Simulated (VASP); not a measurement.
# W3O8 in VASP: further runs

W3O8 is run at these levels: PBE; tasks: single point.

All numbers are computed with VASP 6.6.1; they aren't measurements. Logs are shortened: lines on timing, memory, paths and dates and some standing lists are left out, and cuts for length are marked.

**1. The cell of the first run**

The cell holds a disordered packing, 22 atoms: a = 6.383 Å, b = 6.639 Å, c = 6.793 Å, α = 91.08°, β = 89.58°, γ = 91.47°.

**2. Single point, PBE**

Contents of INCAR:

```
ALGO = Normal
EDIFF = 1E-6
ENCUT = 520
GGA = PE
GGA_COMPAT = False
ISIF = 2
ISMEAR = -1
ISYM = 0
LASPH = True
LCHARG = False
LREAL = False
LWAVE = False
NBANDS = 107
NELM = 120
PREC = Accurate
SIGMA = 0.05
```

Contents of KPOINTS:

```
Automatic mesh
0
Gamma
  1 1 1
  0.25 0.25 0.25
```

Contents of POSCAR:

```
W3O8
1.0
    6.3824820000     -0.0835640000      0.0238390000
   -0.0835640000      6.6381400000     -0.0628790000
    0.0238390000     -0.0628790000      6.7928060000
W O
6 16
Direct
    0.3344849785      0.2599591241      0.7973434222
    0.6224306872      0.5295954980      0.1879047201
    0.8667936448      0.2432572330      0.5870930626
    0.5706480706      0.7737997067      0.7000612225
    0.2474289837      0.1861304572      0.2937527198
    0.0450058950      0.6001882204      0.9454597025
    0.5466848883      0.6906282083      0.4510338717
    0.4091539471      0.9866259131      0.7423845506
    0.7752739394     -0.0030792022      0.6748490429
    0.0444298098      0.7489227233      0.1588790184
    0.4860004254      0.0957704429      0.3530346937
    0.2781755680      0.4690308627      0.2222215332
    0.2508882536      0.1394560798      0.0316601024
    0.5902402199      0.3472777469      0.6430361387
   -0.0181867110      0.0868558225      0.3568260245
    0.8538180262      0.6624405770      0.7462561765
    0.5775112809      0.3300109828     -0.0098291532
    0.8276421283      0.4276568913      0.3557504037
    0.6087120782      0.7524896832      0.0240851441
    0.1617170843      0.3263243252      0.5625062417
    0.3202739818      0.5749644774      0.8097826112
    0.9675778301      0.2908712858      0.8367919837
```

Potentials or basis: VASP PAW PBE potentials, release 64 (W_sv, O).

The run is started by

```bash
$ cat potpaw_PBE.64/W_sv/POTCAR potpaw_PBE.64/O/POTCAR > POTCAR
$ mpirun -np 1 vasp_std > vasp.out
```

OUTCAR:

```text
EDIFF = 1E-6
   ENCUT = 520
   GGA = PE
   ISIF = 2
   ISMEAR = -1
   ISYM = 0
   LASPH = True
   LREAL = False
   NELM = 120
   PREC = Accurate

 ion  position               nearest neighbor table
   1  0.334  0.260  0.797-  13 1.86   8 1.92  20 2.01  14 2.01  17 2.08  21 2.10  22 2.37   6 3.10
                             3 3.32   5 3.46
   2  0.622  0.530  0.188-  19 1.87  17 1.89  18 1.89   7 2.12  12 2.23   6 3.18   5 3.35
   3  0.867  0.243  0.587-   9 1.83  22 1.84  14 1.94  20 1.95  15 2.01  18 2.03   5 3.16   1 3.32

   4  0.571  0.774  0.700-   7 1.78   8 1.79   9 1.96  16 2.00  21 2.18  19 2.22
   5  0.247  0.186  0.294-  11 1.70  13 1.80  15 1.85  12 1.95  20 2.11   3 3.16   2 3.35   1 3.46

   6  0.045  0.600  0.945-  10 1.74  16 1.89  21 1.99  22 2.21  12 2.58   1 3.10   2 3.18
   7  0.547  0.691  0.451-   4 1.78   2 2.12
   8  0.409  0.987  0.742-   4 1.79   1 1.92
   9  0.775  0.997  0.675-   3 1.83   4 1.96
  10  0.044  0.749  0.159-   6 1.74
  11  0.486  0.096  0.353-   5 1.70
  12  0.278  0.469  0.222-   5 1.95   2 2.23   6 2.58
  13  0.251  0.139  0.032-   5 1.80   1 1.86
  14  0.590  0.347  0.643-   3 1.94   1 2.01
  15  0.982  0.087  0.357-   5 1.85   3 2.01
  16  0.854  0.662  0.746-   6 1.89   4 2.00
  17  0.578  0.330  0.990-   2 1.89   1 2.08
  18  0.828  0.428  0.356-   2 1.89   3 2.03
  19  0.609  0.752  0.024-   2 1.87   4 2.22
  20  0.162  0.326  0.563-   3 1.95   1 2.01   5 2.11
  21  0.320  0.575  0.810-   6 1.99   1 2.10   4 2.18
  22  0.968  0.291  0.837-   3 1.84   6 2.21   1 2.37

IMPORTANT INFORMATION: All symmetrisations will be switched off!
NOSYMM: (Re-)initialisation of all symmetry stuff for point group C_1.

----------------------------------------------------------------------------------------

                                     Primitive cell

  volume of cell :     287.7201

  direct lattice vectors                    reciprocal lattice vectors
     6.382482000 -0.083564000  0.023839000     0.156706607  0.001967659 -0.000531740
    -0.083564000  6.638140000 -0.062879000     0.001967659  0.150682525  0.001387918
     0.023839000 -0.062879000  6.792806000    -0.000531740  0.001387918  0.147229282

  length of vectors
     6.383073532  6.638963727  6.793138849     0.156719862  0.150701763  0.147236783

  position of ions in fractional coordinates (direct lattice)
     0.334484979  0.259959124  0.797343422
     0.622430687  0.529595498  0.187904720
     0.866793645  0.243257233  0.587093063
     0.570648071  0.773799707  0.700061222
     0.247428984  0.186130457  0.293752720
     0.045005895  0.600188220  0.945459703
[... 14 lines left out ...]
     0.320273982  0.574964477  0.809782611
     0.967577830  0.290871286  0.836791984

[... 79 lines left out ...]
   ISYM   =      0    0-nonsym 1-usesym 2-fastsym
   POTIM  = 0.5000    time-step for ionic-motion
   TEBEG  =    0.0;   TEEND  =   0.0 temperature during run
   PSTRESS=    0.0 pullay stress
   NELECT =     180.0000    total number of electrons
   NUPDOWN=      -1.0000    fix difference up-down
   EMIN   =  10.00;   EMAX   =-10.00  energy-range for DOS
   EFERMI =   0.00;   METHOD = LEGACY
   ISMEAR =    -1;   SIGMA  =   0.05  broadening in eV -4-tet -1-fermi 0-gaus
   EFERMI_NEDOS =   21; number of points for ismear=-14 and -15
   IALGO  =     38    algorithm
   IMIX   =      4    mixing-type and parameters
     AMIX     =   0.40;   BMIX     =  1.00
     AMIX_MAG =   1.60;   BMIX_MAG =  1.00
  volume/ion in A,a.u.               =      13.08        88.26
  Fermi-wavevector in a.u.,A,eV,Ry     =   1.400153  2.645906 26.673260  1.960429
  Thomas-Fermi vector in A             =   2.523142
   LORBIT       =      0    0 simple, 1 ext, 2 COOP (PROOUT), +10 PAW based schemes
   GGA     = PE    functional components
   LHFCALC =     F    Hartree Fock is set to
   AEXX    =    0.0000 exact exchange contribution
   IVDW    =     0    specifies the selected vdW correction
   LEPSILON=     F    determine dielectric tensor
   LRPA    =     F    only Hartree local field effects (RPA)
 non-spin polarized calculation
  energy-cutoff  :      520.00
  volume of cell :      287.72
 maximum number of plane-waves:      7753
 NGX is ok and might be reduce to    48
   NGX = 23   NGY = 25   NGZ = 25

 number of electron     180.0000007 magnetization

 Free energy of the ion-electron system (eV)
  ---------------------------------------------------
  ext. energy  EPLUGINS =         0.00000000
  ---------------------------------------------------
  free energy    TOTEN  =      -193.41449663 eV

  energy without entropy =     -193.33897445  energy(sigma->0) =     -193.37673554

 E-fermi :   4.7826     XC(G=0): -10.3472

 val. band max:        4.6840204249   @ k =   0.2500   0.2500   0.2500
 cond. band min:       4.8823805199   @ k =   0.2500   0.2500   0.2500
 fundamental gap:      0.1983600950
 Fermi energy:         4.7826455657

 k-point     1 :       0.2500    0.2500    0.2500
  band No.  band energies     occupation
      1     -72.1632      2.00000
      2     -72.1281      2.00000
      3     -71.8227      2.00000
      4     -71.5678      2.00000
      5     -71.2896      2.00000
      6     -71.1596      2.00000
[... 94 lines left out ...]
    101       6.7011      0.00000
    102       6.8518      0.00000
 [bands above 102 left out]

------------------------ aborting loop because EDIFF is reached ----------------------------------------

  FORCE on cell =-STRESS in cart. coord.  units (eV):
  Direction    XX          YY          ZZ          XY          YZ          ZX
  --------------------------------------------------------------------------------------
  -------------------------------------------------------------------------------------
  Total        0.8725455      7.7968423      8.7466222     -3.0808595      2.3969862     -4.0286631
  in kB        4.8587933     43.4169295     48.7058045    -17.1558505     13.3476832    -22.4337204
  external PRESSURE =      32.3271758 kB  Pullay stress =       0.0000000 kB

 VOLUME and BASIS-vectors are now :
 -----------------------------------------------------------------------------
  energy-cutoff  :      520.00
  volume of cell :      287.72
      direct lattice vectors                 reciprocal lattice vectors
     6.382482000 -0.083564000  0.023839000     0.156706607  0.001967659 -0.000531740
    -0.083564000  6.638140000 -0.062879000     0.001967659  0.150682525  0.001387918
     0.023839000 -0.062879000  6.792806000    -0.000531740  0.001387918  0.147229282

 POSITION                                       TOTAL-FORCE (eV/Angst)
 -----------------------------------------------------------------------------------
      2.13213      1.64756      5.40783         0.810756      2.115222     -0.575519
      3.93288      3.45170      1.25794        -0.935351     -0.284260     -1.322038
      5.52596      1.50543      3.99338        -3.153401     -0.604452     -1.479541
      3.59418      5.04489      4.72033         2.270748     -2.169244      1.720644
      1.57066      1.19641      1.98960        -1.650667      2.589920     -0.513838
      0.25963      3.92092      6.38566        -0.194202     -0.453592      0.058874
[... 14 lines left out ...]
      2.01540      3.73901      5.47218        -0.207970      0.462899      0.024301
      6.17119      1.79737      5.68894         1.220706      1.333429      2.488844
 -----------------------------------------------------------------------------------
    total drift:                                0.001246     -0.002697     -0.000223

  FREE ENERGIE OF THE ION-ELECTRON SYSTEM (eV)
  ---------------------------------------------------
  free  energy   TOTEN  =      -193.4144966250 eV

  energy  without entropy=     -193.3389744482  energy(sigma->0) =     -193.37673554
```

Wall time 79 s (1 thread of Intel Xeon 8481C, shared host); peak memory 0.33 GiB.

Results:

```
Free energy   : -193.4145 eV
Pressure      : 3.2 GPa
Largest force : 3.581 eV/Å
```

Forces on the atoms (eV/Å):
```
W    0.811  2.115 -0.576
W   -0.935 -0.284 -1.322
W   -3.153 -0.604 -1.480
W    2.271 -2.169  1.721
W   -1.651  2.590 -0.514
W   -0.194 -0.454  0.059
O   -0.239  0.468 -0.820
O   -1.953  0.982 -0.596
O    0.324 -0.069 -0.446
O   -0.417  0.184 -1.327
O    1.519 -1.062  0.744
O    1.581 -0.529 -0.217
O   -0.768 -1.143 -0.049
O    0.412 -0.412 -0.445
O   -0.674 -1.083  0.572
O    0.640 -0.501  0.719
O   -0.032  0.887  1.799
O   -0.806  0.318 -0.434
O   -0.074 -1.033  1.123
O    2.325  0.004 -1.027
O   -0.208  0.463  0.024
O    1.221  1.333  2.489
```

Stress tensor (GPa, compression positive):
```
 0.49 -1.72 -2.24
-1.72  4.34  1.33
-2.24  1.33  4.87
```

Caveat: the k points lie up to 0.98 Å⁻¹ apart, too coarse for converged energies, forces and pressures; the atoms stand as in a frame of molecular dynamics; spin-orbit coupling is left out, which moves the levels of the heavy elements.

**3. Single point, PBE**

Contents of INCAR:

```
SYSTEM = W3O8
PREC = Accurate ; ENCUT = 520
EDIFF = 1E-6 ; ISMEAR = -1
SIGMA = 0.05 ; LREAL = .False.
LASPH = .True. ; NELM = 120
ALGO = Normal ; ISIF = 2
LWAVE = .False. ; LCHARG = .False.
GGA = PE ; ISYM = 0
NBANDS = 107 ; GGA_COMPAT = .False.
```

KPOINTS is that of step 2.

Contents of POSCAR:

```
W3O8
1.0
    6.3824820000     -0.0835640000      0.0238390000
   -0.0835640000      6.6381400000     -0.0628790000
    0.0238390000     -0.0628790000      6.7928060000
W O
6 16
Direct
    0.3219742075      0.2646760391      0.8115610871
    0.6308320528      0.5309716978      0.1856997777
    0.8633655678      0.2527892190      0.5822762142
    0.5593355529      0.7771576259      0.7074668251
    0.2517066620      0.1916383244      0.2946359120
    0.0432913595      0.6033292843      0.9524428814
    0.5203094720      0.7122284151      0.4675454522
    0.3482399100      0.9755326446      0.6991674466
    0.7638135788     -0.0048352433      0.6772318263
    0.0524610724      0.7960246688      0.1249278451
    0.4754820261      0.0860528927      0.3656382802
    0.3234630034      0.4658545831      0.2085605618
    0.2378283331      0.0907158759      0.0370202732
    0.5905711850      0.3258310948      0.6518222818
   -0.0164438668      0.0706110886      0.3959574232
    0.8497781644      0.6559473459      0.7761963836
    0.5912472883      0.3214624896      0.0096697147
    0.8412540382      0.4324215572      0.3836620066
    0.5990123507      0.7461113081      0.0369352338
    0.1793233264      0.3283040414      0.5620829656
    0.3350056036      0.5751209330      0.8210986492
    1.0224820516      0.2998327967      0.8671478674
```

Potentials or basis: VASP PAW PBE potentials, release 64 (W_sv, O).

The run is started by

```bash
$ cat potpaw_PBE.64/W_sv/POTCAR potpaw_PBE.64/O/POTCAR > POTCAR
$ mpirun -np 1 vasp_std > vasp.out
```

It took 64 s on 1 thread of Intel Xeon 8481C, shared host; peak memory 0.33 GiB.

It converged, with:

```
Free energy   : -193.0096 eV
Pressure      : 2.9 GPa
Largest force : 3.695 eV/Å
```

Forces in eV/Å, atoms in the order of the input:
```
W    1.815 -1.921 -0.428
W   -0.084  0.078  0.159
W    0.478 -2.168  1.953
W    0.228  2.474  2.331
W   -2.441  0.455 -0.987
W    1.410  0.085  0.101
O    0.757 -1.832 -3.118
O    0.940  0.736  1.679
O   -0.266  0.134  0.520
O   -0.473 -0.751  0.433
O    1.424 -0.551 -0.039
O   -0.794 -0.704  0.953
O    1.123  1.087  0.345
O   -0.503  0.492  0.378
O    0.815  0.022 -1.161
O   -1.025  0.036 -1.350
O    0.082 -0.237  0.105
O   -1.274  1.390 -1.957
O    0.183  0.376  0.874
O    0.346  0.558 -0.586
O   -1.034 -0.160  0.207
O   -1.707  0.400 -0.413
```

Stress tensor (GPa, compression positive):
```
-2.43 -3.14  0.13
-3.14  2.38  1.79
 0.13  1.79  8.81
```

Levels at points of the mesh, in eV from the Fermi level:
```csv
k point,band 86,band 87,band 88,band 89,band 90,band 91,band 92,band 93,band 94,band 95
"(0.25, 0.25, 0.25)",-2.73,-2.51,-2.44,-0.77,-0.08,0.08,0.21,0.39,0.60,0.84
```

Caveat: the k points lie up to 0.98 Å⁻¹ apart, too coarse for converged energies, forces and pressures; the atoms stand as in a frame of molecular dynamics; spin-orbit coupling is left out, which moves the levels of the heavy elements.
